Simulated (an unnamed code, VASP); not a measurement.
## Al (Al wire along [110], 4 atoms a period): VASP beside the unnamed code

One calculation is typed for both programs; each brings its own data sets. How far apart do they land? Of the first pair: The structure shown is the start of the unnamed-code relaxation below; VASP solves that cell, so the two are compared at the walk's first step.

Calculated with the unnamed code; plane waves, with VASP 6.6.1 beside it; PBE.

### 1. Starting point

The cell holds 4 atoms: 4 Al. Cell: a = 10.840 Å, b = 9.657 Å, c = 2.857 Å, α = 90.0°, β = 90.0°, γ = 90.0°. Vacuum lies along a and b. The structure's axis is c.

Structure file:

```cif
data_structure
_symmetry_space_group_name_H-M 'P 1'
_symmetry_Int_Tables_number 1
_cell_length_a 10.8400
_cell_length_b 9.6570
_cell_length_c 2.8567
_cell_angle_alpha 90.000
_cell_angle_beta 90.000
_cell_angle_gamma 90.000
_cell_volume 299.05
loop_
_atom_site_label
_atom_site_type_symbol
_atom_site_fract_x
_atom_site_fract_y
_atom_site_fract_z
_atom_site_occupancy
Al1 Al 0.31365 0.49999 0.00000 1
Al2 Al 0.68635 0.49999 0.00000 1
Al3 Al 0.50000 0.35208 0.50000 1
Al4 Al 0.50000 0.64789 0.50000 1
```

### 2. The unnamed code: relaxation, PBE

The unnamed code runs on its PAW soft_1 files.

The two programs are compared at the cell with which this relaxation starts, whose forces are those of its first step.

Contents of input.yaml:

```yaml
crystal:
  lattice:
    - [10.84, 0.0, 0.0]
    - [0.0, 9.657, 0.0]
    - [0.0, 0.0, 2.856711396]
  atoms:
    - { symbol: Al, position: [0.313653137, 0.499985057, 0.0] }
    - { symbol: Al, position: [0.686346863, 0.499985057, 0.0] }
    - { symbol: Al, position: [0.5, 0.352076214, 0.5] }
    - { symbol: Al, position: [0.5, 0.6478939, 0.5] }
kpoints:
  mp_grid: { grid: [1, 1, 29] }
scf:
  occupations: { method: fermi_dirac, width: 0.05 }
hamiltonian:
  xc: pbe
  pseudopotentials: { kind: paw, paw: { folder: soft_1 } }
relax:
  cell: { fix: [a, b, alpha, beta, gamma] }
  max_steps: 45
  f_tol: 0.03
```

Started as:

```console
$ dft run input.yaml --threads 4 --pin off --max-ram 16384MiB --backend cpu --events-out ev --progress --plain --runs-dir out
```

Numbers of over 12 decimals in the logs are rounded to 6 here.

Output:

```text
Engine: dft, x86_64-unknown-linux-gnu
Pseudopotentials: kind: paw
Pseudopotential: Al, paw, valence charge 3, recommended cutoff 420 eV (normal), soft_1/Al.paw
Functional definition: PBE
  parameter kappa = 0.804
  parameter beta = 0.066725
  exchange = pbe_x(kappa = kappa, mu = beta*pi^2/3)
  correlation = pbe_c(beta = beta)
Crystal: 4 atoms, lattice volume = 299.046 Å³
Basis set: ecut = 420 eV, 5841 PW (Γ), exchange–correlation on 150×144×40 points (8 copies of the dense FFT grid, shifted against one another)
Bands: 10, of which v1, the nominal top of the filled ones, is band 6 counted from 1 (5 counted from 0)
Symmetry: 8 space group operations
Space group: Pmmm (ITA 47), of the structure as read, at distance tolerance 6.7e-5 Å
k-points: 15 of 29
Non-local potential: Al, projectors of the file, l = 0: 2, l = 1: 2, l = 2: 1
PAW form: soft (Blöchl's): semilocal exchange-correlation on the pseudo side does not see the compensation charge
PAW one-centre angular grid: Al, 110 points (default); XC on 64 Gauss nodes
Initial density: superposition of atomic densities (neutral atoms: chi_scale 0, normalization atom)
Initial wavefunctions: pseudopotential atomic-orbital guess
Functional: x = pbe(κ = 0.804, μ = 0.219515), c = pbe(β = 0.066725)
SCF iter   1: F=—  HF=-2147.761977 eV  |F-HF|=—  |Δ(HF+E_count)|=         —  Δρ=1.55e-2  dr2=3.82e0  ethr=3.10e-3  ⟨swp⟩=8.5  Hψ=1331  notcnv=0
preconditioner: auto → LDOS  [metal: Δε(μ)=0.100 eV  Ē_g=5.423 eV  σ=0.050 eV  W_gap=0.46  n_scr=20 (ndim 8)  ℏωp=7.4 eV  f_vac=0.394  D(μ)=2.78/eV (n_scr^D=10)  β→1.0]
SCF iter   2: F=—  HF=-2147.012614 eV  |F-HF|=—  |Δ(HF+E_count)|=   7.49e-1  Δρ=1.08e-2  dr2=1.19e0  ethr=3.10e-3  ⟨swp⟩=3.6  Hψ=512  notcnv=0
SCF iter   3: F=—  HF=-2146.867354 eV  |F-HF|=—  |Δ(HF+E_count)|=   1.45e-1  Δρ=2.36e-3  dr2=5.28e-2  ethr=3.10e-3  ⟨swp⟩=3.3  Hψ=376  notcnv=0
SCF iter   4: F=—  HF=-2146.863413 eV  |F-HF|=—  |Δ(HF+E_count)|=   3.94e-3  Δρ=4.81e-4  dr2=4.58e-3  ethr=4.40e-4  ⟨swp⟩=2.4  Hψ=298  notcnv=0
SCF iter   5: F=—  HF=-2146.863121 eV  |F-HF|=—  |Δ(HF+E_count)|=   2.92e-4  Δρ=1.16e-4  dr2=1.21e-4  ethr=3.82e-5  ⟨swp⟩=2.3  Hψ=220  notcnv=0
SCF iter   6: F=—  HF=-2146.863141 eV  |F-HF|=—  |Δ(HF+E_count)|=   2.08e-5  Δρ=2.49e-5  dr2=3.56e-6  ethr=1.01e-6  ⟨swp⟩=2.2  Hψ=241  notcnv=0
SCF iter   7: F=—  HF=-2146.863164 eV  |F-HF|=—  |Δ(HF+E_count)|=   2.23e-5  Δρ=6.69e-6  dr2=2.81e-7  ethr=2.97e-8  ⟨swp⟩=2.0  Hψ=241  notcnv=0
SCF iter   8: F=-2146.863164 eV  HF=-2146.863164 eV  |F-HF|=4.65e-10  |Δ(HF+E_count)|=   1.83e-7  Δρ=1.30e-6  dr2=1.01e-8  ethr=8.33e-10  ⟨swp⟩=5.0  Hψ=571  notcnv=0
SCF 1 converged in 8 iterations: F = -2146.863164 eV  dr2 = 1.01e-8
  greatest PAW one-centre occupation: 0.499 electrons in one spin orbital (limit 2), on the Al atom at site 1 (counted from 0), in its partial waves of l = 0
relax step   1: F+E_penalty+E_count = -2146.86316403 eV  Δ(F+E_penalty+E_count) = +0.000e0 eV  max|allowed force component| = 2.513e-1 eV/Å  Δτ_max = 0.0000 Å  P = -1.416 GPa  Ω = 299.046 Å³  fix = [a, b, alpha, beta, gamma]  reactions: a -0.514, b -0.275 GPa  (8 SCF iters, dr2 threshold 1.00e-7 eV, accepted)
[...]
relax step   4: F+E_penalty+E_count = -2147.05943471 eV  Δ(F+E_penalty+E_count) = +1.953e-1 eV  max|allowed force component| = 1.400e0 eV/Å  Δτ_max = 0.1948 Å  P = +1.561 GPa  Ω = 264.067 Å³  energy of the carried Pulay correction = +1.573e-3 eV  fix = [a, b, alpha, beta, gamma]  (6 SCF iters, dr2 threshold 4.00e-7 eV, rejected (line search))
[...]
relax step   5: F+E_penalty+E_count = -2147.26438216 eV  Δ(F+E_penalty+E_count) = -9.674e-3 eV  max|allowed force component| = 5.626e-2 eV/Å  Δτ_max = 0.0575 Å  P = -0.005 GPa  Ω = 269.035 Å³  energy of the carried Pulay correction = +1.338e-3 eV  fix = [a, b, alpha, beta, gamma]  reactions: a +0.033, b -0.148 GPa  (9 SCF iters, accepted)
[...]
relax step   6: F+E_penalty+E_count = -2147.26635367 eV  Δ(F+E_penalty+E_count) = -1.972e-3 eV  max|allowed force component| = 1.692e-2 eV/Å  Δτ_max = 0.0215 Å  P = -0.035 GPa  Ω = 269.683 Å³  energy of the carried Pulay correction = +1.308e-3 eV  fix = [a, b, alpha, beta, gamma]  reactions: a +0.118, b -0.220 GPa  (5 SCF iters, dr2 threshold 1.98e-7 eV, accepted)
[...]
relax step   7: F+E_penalty+E_count = -2147.26576514 eV  Δ(F+E_penalty+E_count) = +5.885e-4 eV  max|allowed force component| = 1.674e-2 eV/Å  Δτ_max = 0.0000 Å  P = -0.039 GPa  Ω = 269.683 Å³  fix = [a, b, alpha, beta, gamma]  reactions: a +0.115, b -0.223 GPa  stress off target by 9.61e-3 GPa on what of the cell is left free  SCF on the basis re-selected at this cell (its energy is not comparable with the rows above)  (5 SCF iters)
basis re-selected at this cell: Δ(F+E_penalty+E_count) = +5.885e-4 eV, ΔP = -0.004 GPa vs the last step (what re-selecting the basis moved, of the pressure what is left beyond the Pulay correction that the steps carried, after the strain that the cell walked since its last selection, with what the two solves' SCF thresholds leave and, on support functions, any second-order correction that the steps lacked; it is no measure of the basis error at this ecutwfc). The dense FFT grid was sized anew with the basis: this SCF ran on 75×72×18 points, the steps before it on 75×72×20, so part of this shift can come from that change (see relax.cell in the input reference). [rest of the remark cut]
SCF converged after 5 iterations
Free energy (F): -2147.265765 eV
Harris-Foulkes:  -2147.265765 eV  (|F-HF|=1.05e-11)
Internal energy: -2147.244538 eV  (E = F + TS)
E sigma→0 (E₀):  -2147.255151 eV
Entropy (-TS):   -0.021227 eV (-5.307 meV/atom)
Fermi energy:    -1.177603 eV
--- Per-component energies (eV) ---
  E_band       = -57.831534
  E_kinetic    = 82.162599
  E_local      = -564.374589  (includes V_loc(G=0)·N_el)
  E_nonlocal   = 41.794198
  E_hartree    = 252.835502
  E_xc         = -145.015927
  E_vxc        = -108.814472  (∫ρ·V_xc dr)
  E_paw        = -1877.901715  (= ΣΔE_a)
  E_vpaw       = -14.270268  (= ΣTr[D̂ρ^β])
  E_aug_tail   = -0.000009  (compensation charges beyond the density's cutoff)
  E_ewald      = 63.255402
  E_smearing   = -0.021227  (= −TS)
  E_closure    = 0.000000  (closes the sum)
  Σ components = -2147.265765   (vs F -2147.265765, Δ=0.00e0)
--- Forces (eV/Å), atoms counted from 1 ---
  atom   1  Al     0.01674183     0.00000000     0.00000000
  atom   2  Al    -0.01674183     0.00000000     0.00000000
  atom   3  Al     0.00000000     0.00682938     0.00000000
  atom   4  Al     0.00000000    -0.00682938     0.00000000
  max |Σ_I F_I| component: 3.47e-18 eV/Å
--- Stress (GPa, compression-positive) ---
        0.115391       0.000000       0.000000
        0.000000      -0.223181       0.000000
        0.000000       0.000000      -0.009610
  P = ⅓ Tr σ = -0.0391 GPa (-0.391 kbar)
--- Relaxed structure (6 steps of the walk, 5 accepted, 1 SCFs on fresh bases) ---
  F+E_penalty+E_count = -2147.26576514 eV   max|allowed force component| = 1.674e-2 eV/Å   (the final SCF, on the basis selected at the relaxed cell)
  cell:  # Å, volume = 269.6826 Å³
    - [10.84, 0.0, 0.0]
    - [0.0, 9.657, 0.0]
    - [0.0, 0.0, 2.576211]
  atoms:
    - { symbol: Al, position: [0.308989, 0.499985, 0.0] }
    - { symbol: Al, position: [0.691011, 0.499985, 0.0] }
    - { symbol: Al, position: [0.5, 0.354687, 0.5] }
    - { symbol: Al, position: [0.5, 0.645283, 0.5] }
```

Elapsed: 11 s, on 4 threads of Intel Xeon Platinum 8375C at 2.90GHz (Ice Lake), shared host; peak memory 0.55 GiB.

### 3. VASP: single point, PBE, start cell, pair 1

The same cell, functional, mesh and smearing now go to VASP, with its own data sets.

Lines of VASP's logs that name or quote its potential files are left out.

Contents of INCAR:

```
SYSTEM = Al
PREC = Accurate
ENCUT = 400
EDIFF = 1E-06
NELM = 120
ISMEAR = -1
SIGMA = 0.05
LREAL = .FALSE.
ALGO = Normal
GGA = PE
NBANDS = 12
LORBIT = 11
LWAVE = .FALSE.
LCHARG = .FALSE.
ISIF = 2
LASPH = .TRUE.
GGA_COMPAT = .FALSE.
```

Contents of POSCAR:

```
Al
1.0
   10.8400000000      0.0000000000      0.0000000000
    0.0000000000      9.6570000000      0.0000000000
    0.0000000000      0.0000000000      2.8567110000
Al
4
Direct
    0.3136531365      0.4999850885      0.0000000000
    0.6863468635      0.4999850885      0.0000000000
    0.5000000000      0.3520762658      0.5000000000
    0.5000000000      0.6478939111      0.5000000000
```

Contents of KPOINTS:

```
Automatic mesh
0
Gamma
1 1 29
0 0 0
```

PAW data sets: Al (PBE family, release 64).

Started as:

```console
$ mpirun -np 1 vasp_std
```

Output:

```text
[banner, memory and clock lines left out]
running    1 mpi-ranks, on    1 nodes
 distrk:  each k-point on    1 cores,    1 groups
 distr:  one band on    1 cores,    1 groups

 POSCAR found type information on POSCAR Al
 POSCAR found :  1 types and       4 ions
 LDA part: xc-table for (Slater+PW92), standard interpolation
 POSCAR, INCAR and KPOINTS ok, starting setup
 FFT: planning ... GRIDC
 FFT: planning ... GRID_SOFT
 FFT: planning ... GRID
 WAVECAR not read
 entering main loop
       N       E                     dE             d eps       ncg     rms          rms(c)
DAV:   1     0.252178481453E+02    0.25218E+02   -0.29773E+03   360   0.534E+02
DAV:   2    -0.109820854134E+02   -0.36200E+02   -0.34356E+02   536   0.812E+01
DAV:   3    -0.127056535916E+02   -0.17236E+01   -0.16804E+01   448   0.195E+01
DAV:   4    -0.127612929764E+02   -0.55639E-01   -0.55614E-01   480   0.470E+00
DAV:   5    -0.127648507756E+02   -0.35578E-02   -0.35577E-02   612   0.110E+00    0.296E+00
DAV:   6    -0.119642326330E+02    0.80062E+00   -0.16929E+00   372   0.465E+00    0.139E+00
DAV:   7    -0.118504313593E+02    0.11380E+00   -0.60219E-01   420   0.288E+00    0.547E-01
DAV:   8    -0.118369419330E+02    0.13489E-01   -0.45587E-02   456   0.118E+00    0.231E-01
DAV:   9    -0.118300807808E+02    0.68612E-02   -0.96318E-03   424   0.434E-01    0.126E-01
DAV:  10    -0.118298295178E+02    0.25126E-03   -0.23594E-03   428   0.242E-01    0.683E-02
DAV:  11    -0.118322337417E+02   -0.24042E-02   -0.23653E-03   380   0.230E-01    0.496E-02
DAV:  12    -0.118335430588E+02   -0.13093E-02   -0.34550E-04   420   0.113E-01    0.182E-02
DAV:  13    -0.118344259339E+02   -0.88288E-03   -0.18402E-04   420   0.899E-02    0.123E-02
DAV:  14    -0.118347406904E+02   -0.31476E-03   -0.44979E-05   440   0.407E-02    0.769E-03
DAV:  15    -0.118347905043E+02   -0.49814E-04   -0.13809E-05   420   0.200E-02    0.228E-03
DAV:  16    -0.118347923040E+02   -0.17997E-05   -0.18209E-06   416   0.769E-03    0.134E-03
DAV:  17    -0.118347921952E+02    0.10872E-06   -0.32415E-07   296   0.304E-03
   1 F= -.11834792E+02 E0= -.11826055E+02  d E =-.174754E-01
```

Hardware: 1 MPI rank of Intel Xeon 6975P-C (Granite Rapids), shared host.

(Part 1 of 2 ends here.)

[Lines on the potential files, build, host, timing and source positions are cut from VASP's logs without a mark.]

[Logs are printed without paths, hosts, clocks, repeated set-up lines and the standing remarks that a program may print on its own settings, such as how far it seeks lower states.]

[Hosts, paths, dates, database ids (printed as entryN), source tags and the programs' standing remarks are cut or masked in the printed files.]

[VASP runs that did not converge can be left out without a line of their own.]
